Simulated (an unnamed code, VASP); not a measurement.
# NiS2 in two plane-wave programs, part 2 of 2

One calculation is typed for both programs; each brings its own data sets. How far apart do they land? The cell is taken from a series of runs on this material, whose earlier steps may have relaxed, scaled, displaced or heated it; both programs get it as it stands.

VASP 6.6.1 and the unnamed code.

So far: The structure; VASP: zone-centre phonons, PBE.

## 3. The unnamed code: zone-centre phonons, PBE

Level of this step: the unnamed code beside VASP: Kohn-Sham DFT, plane waves, PBE (unnamed code).

The unnamed code runs on its default PAW (the set named soft_2) files.

The same cell, functional, mesh and smearing now go to the unnamed code, which takes its cutoff from its data sets.

input.yaml

```yaml
crystal:
  lattice:
    - [3.5342272788, 0.0, 0.0]
    - [-1.7671136394, 3.0607306062, 0.0]
    - [0.0, 0.0, 30.0]
  atoms:
    - { symbol: Ni, position: [0.3333333333, 0.6666666667, 0.3333333333] }
    - { symbol: S, position: [0.6666666667, 0.3333333333, 0.3687095023] }
    - { symbol: S, position: [0.6666666667, 0.3333333333, 0.2979571644] }
  periodic: [true, true, false]
kpoints:
  mp_grid: { grid: [18, 18, 1] }
hamiltonian:
  xc: pbe
scf:
  occupations: { method: methfessel_paxton, width: 0.2 }
output:
  eigenvalues: true
phonons:
  method: dfpt
```

Command:

```sh
dft run input.yaml --threads 4 --pin off --max-ram 14336MiB --backend cpu --events-out ev --progress --plain --runs-dir out
```

Numbers of over 12 decimals in the logs are rounded to 6 here.

The program printed:

```text
Engine: dft, aarch64-unknown-linux-gnu
Pseudopotentials: kind: paw
Pseudopotential: Ni, paw, valence charge 18, recommended cutoff 420 eV (normal), Ni.paw
Pseudopotential: S, paw, valence charge 6, recommended cutoff 420 eV (normal), S.paw
Functional definition: PBE
  parameter kappa = 0.804
  parameter beta = 0.066725
  exchange = pbe_x(kappa = kappa, mu = beta*pi^2/3)
  correlation = pbe_c(beta = beta)
Crystal: 3 atoms, lattice volume = 324.520 Å³
Basis set: ecut = 420 eV, 6299 PW (Γ), exchange–correlation on 48×48×432 points (8 copies of the dense FFT grid, shifted against one another)
Bands: 19, of which v1, the nominal top of the filled ones, is band 15 counted from 1 (14 counted from 0)
Symmetry: 12 space group operations
k-points: 91 of 324 (irreducible under 2 space group operations, time reversal used)
Non-local potential: Ni, projectors of the file, l = 0: 3, l = 1: 2, l = 2: 3, l = 3: 1
Non-local potential: S, projectors of the file, l = 0: 2, l = 1: 2, l = 2: 2
PAW form: soft (Blöchl's): semilocal exchange-correlation on the pseudo side does not see the compensation charge
PAW one-centre angular grid: Ni, 590 points (default); XC on 64 Gauss nodes
PAW one-centre angular grid: S, 110 points (default); XC on 64 Gauss nodes
Initial density: superposition of atomic densities (neutral atoms: chi_scale 0, normalization atom), corrected by the library's trained network
Initial wavefunctions: pseudopotential atomic-orbital guess
Functional: x = pbe(κ = 0.804, μ = 0.219515), c = pbe(β = 0.066725)
SCF iter   1: F=—  HF=-7644.055174 eV  |F-HF|=—  |Δ(HF+E_count)|=         —  Δρ=1.13e-2  dr2=3.85e-1  ethr=1.77e-3  ⟨swp⟩=10.8  Hψ=13255  notcnv=0
preconditioner: auto → LDOS  [metal: Δε(μ)=0.029 eV  Ē_g=8.354 eV  σ=0.200 eV  W_gap=0.12  n_scr=16 (ndim 8)  ℏωp=9.7 eV  f_vac=0.808  D(μ)=1.04/eV (n_scr^D=6)  β→1.0]
SCF iter   2: F=—  HF=-7644.005563 eV  |F-HF|=—  |Δ(HF+E_count)|=   4.96e-2  S|Δr|=    0.00e0  Δρ=7.13e-3  dr2=1.01e-1  ethr=1.28e-3  ⟨swp⟩=2.4  Hψ=3405  notcnv=0
SCF iter   3: F=—  HF=-7644.023987 eV  |F-HF|=—  |Δ(HF+E_count)|=   1.84e-2  S|Δr|=    0.00e0  Δρ=3.73e-3  dr2=3.09e-2  ethr=3.37e-4  ⟨swp⟩=3.2  Hψ=3607  notcnv=0
SCF iter   4: F=—  HF=-7644.021024 eV  |F-HF|=—  |Δ(HF+E_count)|=   2.96e-3  S|Δr|=    0.00e0  Δρ=1.06e-3  dr2=2.50e-3  ethr=1.03e-4  ⟨swp⟩=2.0  Hψ=2858  notcnv=0
SCF iter   5: F=—  HF=-7644.021336 eV  |F-HF|=—  |Δ(HF+E_count)|=   3.12e-4  S|Δr|=    0.00e0  Δρ=7.14e-5  dr2=1.10e-5  ethr=8.32e-6  ⟨swp⟩=2.4  Hψ=3000  notcnv=0
SCF iter   6: F=—  HF=-7644.021355 eV  |F-HF|=—  |Δ(HF+E_count)|=   1.89e-5  S|Δr|=    0.00e0  Δρ=1.01e-4  dr2=2.26e-5  ethr=3.67e-8  ⟨swp⟩=3.4  Hψ=4306  notcnv=0
SCF iter   7: F=—  HF=-7644.021357 eV  |F-HF|=—  |Δ(HF+E_count)|=   1.67e-6  S|Δr|=    0.00e0  Δρ=1.41e-5  dr2=8.66e-7  ethr=3.67e-8  ⟨swp⟩=2.4  Hψ=2470  notcnv=0
SCF iter   8: F=—  HF=-7644.021421 eV  |F-HF|=—  |Δ(HF+E_count)|=   6.47e-5  S|Δr|=    0.00e0  Δρ=2.01e-6  dr2=1.51e-8  ethr=2.89e-9  ⟨swp⟩=2.7  Hψ=3530  notcnv=0
SCF iter   9: F=—  HF=-7644.021422 eV  |F-HF|=—  |Δ(HF+E_count)|=   1.48e-7  S|Δr|=    0.00e0  Δρ=6.15e-7  dr2=1.67e-9  ethr=5.04e-11  ⟨swp⟩=3.2  Hψ=3712  notcnv=0
SCF iter  10: F=—  HF=-7644.021422 eV  |F-HF|=—  |Δ(HF+E_count)|=   2.34e-9  S|Δr|=    0.00e0  Δρ=3.37e-7  dr2=1.55e-10  ethr=5.58e-12  ⟨swp⟩=2.4  Hψ=2979  notcnv=0
SCF iter  11: F=—  HF=-7644.021422 eV  |F-HF|=—  |Δ(HF+E_count)|=   5.55e-9  S|Δr|=    0.00e0  Δρ=1.03e-7  dr2=1.86e-11  ethr=1.00e-12  ⟨swp⟩=2.5  Hψ=2828  notcnv=0
SCF iter  12: F=-7644.021422 eV  HF=-7644.021422 eV  |F-HF|=0.00e0  |Δ(HF+E_count)|=  2.46e-11  S|Δr|=    0.00e0  Δρ=1.39e-8  dr2=4.65e-13  ethr=1.00e-12  ⟨swp⟩=12.0  Hψ=12554  notcnv=0
SCF 1 converged in 12 iterations: F = -7644.021422 eV  dr2 = 4.65e-13
  greatest PAW one-centre occupation: 1.001 electrons in one spin orbital (limit 2), on the Ni atom at site 0 (counted from 0), in its partial waves of l = 1
DFPT response loops at Γ: preconditioner auto → none (partly filled bands, converged f_vac=0.807); β = 0.50; Broyden in place of MSR1
SCF converged after 12 iterations
Stability not checked: this state was not tested for a lower state beside it, because cold or Methfessel-Paxton smearing, or corrected tetrahedra, fill the levels in a way that the test cannot read (fill_not_monotonic; see scf.lower_state_search)
Free energy (F): -7644.021422 eV
Harris-Foulkes:  -7644.021422 eV  (|F-HF|=0.00e0)
Internal energy: -7644.030800 eV  (E = F + TS)
E sigma→0 (E₀):  -7644.023766 eV
Entropy (-TS):   0.009379 eV (3.126 meV/atom)
Fermi energy:    -3.742285 eV
--- Per-component energies (eV) ---
  E_band       = -829.211230
  E_kinetic    = 496.334979
  E_local      = -54324.442464  (includes V_loc(G=0)·N_el)
  E_nonlocal   = 697.894392
  E_hartree    = 26562.851540
  E_xc         = -277.674332
  E_vxc        = -282.470571  (∫ρ·V_xc dr)
  E_paw        = -2834.181989  (= ΣΔE_a)
  E_vpaw       = -542.231076  (= ΣTr[D̂ρ^β])
  E_aug_tail   = 0.000499  (compensation charges beyond the density's cutoff)
  E_ewald      = 22035.186575
  E_smearing   = 0.009379  (= −TS)
  E_closure    = -0.000000  (closes the sum)
  Σ components = -7644.021422   (vs F -7644.021422, Δ=0.00e0)
--- Band table (eV; the first three rows and the last of 91) ---
  k-point 0: bands = [... 11 lower, -5.5400, -3.7664, -3.7664, -3.6286, -3.6286, -3.5642, -1.6819, -0.3774]
  k-point 1: bands = [... 11 lower, -5.5573, -3.9154, -3.8299, -3.7826, -3.6100, -3.4815, -1.4689, -0.3331]
  k-point 2: bands = [... 11 lower, -5.6120, -4.2355, -4.0875, -4.0032, -3.5587, -3.3480, -0.9855, -0.2017]
  k-point 90: bands = [... 11 lower, -6.2883, -5.9864, -5.7404, -5.0732, -3.6070, -1.9376, 1.1740, 2.1494]
--- Phonons (Γ-DFPT): 4 representative perturbations + reference, on 91 of 324 k-points (Σ response iterations 25) ---
  k mesh reduced under 2 symmetry operations, with k and −k counted as one. Each operation leaves every solved perturbation unchanged. A smaller set is not used because it would not reduce the number of displacements times k-points to solve
  ASR residual: 4.587e-5 → 0.000e0 eV/Å²; symmetrization residual: 4.592e-6 eV/Å²
  ASR residual per site (eV/Å²): 4.59e-5 2.78e-5 2.78e-5
  Γ frequencies (cm⁻¹): 0.00 0.00 0.00 115.53 159.34 159.34 165.81 165.81 433.87
  non-analytic LO–TO correction: not included (Born effective charges unavailable; polar crystals: no LO–TO splitting at Γ)
```

Run time: 83 s. Hardware: 4 threads of Arm Neoverse V2, shared host; peak memory 2.1 GiB.

Reading the cycles: dr2 is the Hartree energy of the density residual (eV), the measure of convergence; HF is the Harris–Foulkes estimate of the energy, which meets the free energy F at convergence.

## 4. Side by side

Known differences besides the potentials themselves: the unnamed code cuts the interaction across the vacuum, VASP repeats the sheet without a dipole correction; the data sets hold 30 valence electrons in the unnamed code (on its default PAW (the set named soft_2) files) and 22 in VASP; the cutoff is 420 eV in the unnamed code and 600 eV in VASP. Total energies have different zeros and are not compared.

Both answers:

```tsv
quantity	unnamed code	VASP	difference
optical mode 1 (cm⁻¹)	115.5	116.5	-0.83 %
optical mode 2 to 3 (cm⁻¹)	159.3	162.2	-1.75 %
optical mode 4 to 5 (cm⁻¹)	165.8	170.0	-2.49 %
optical mode 6 (cm⁻¹)	433.9	428.2	+1.33 %
```

Modes are paired by rising frequency, not by their patterns, so a pair may set unlike modes beside each other; they are those without the splitting of longitudinal modes. Where the cell holds vacuum, a pressure given here is an average over it and none of the material.

## 5. Summary of results

| Property | Result |
| --- | --- |
| r.m.s. difference of the optical zone-centre modes, each program's sorted by frequency (zone-centre phonons, PBE) | 3.8 cm⁻¹ |
| difference in optical mode 4 to 5 (zone-centre phonons, PBE) | -2.5 % |

In words: The r.m.s. difference of the optical zone-centre modes, each program's sorted by frequency is 3.8 cm⁻¹ (zone-centre phonons, PBE). The data sets hold unlike numbers of valence electrons (30 in the unnamed code and 22 in VASP), so part of the differences may come from the potentials. Among the rows given in per cent, the largest difference of the zone-centre phonons, PBE pair is in optical mode 4 to 5, -2.5 %. How closely two codes agree says nothing of how well the functional describes the real material.

[Lines on the potential files, build, host, timing and source positions are cut from VASP's logs without a mark.]

[Logs are printed without paths, hosts, clocks, repeated set-up lines and the standing remarks that a program may print on its own settings, such as how far it seeks lower states.]

[Hosts, paths, dates, database ids (printed as entryN), source tags and the programs' standing remarks are cut or masked in the printed files.]

[VASP runs that did not converge can be left out without a line of their own.]
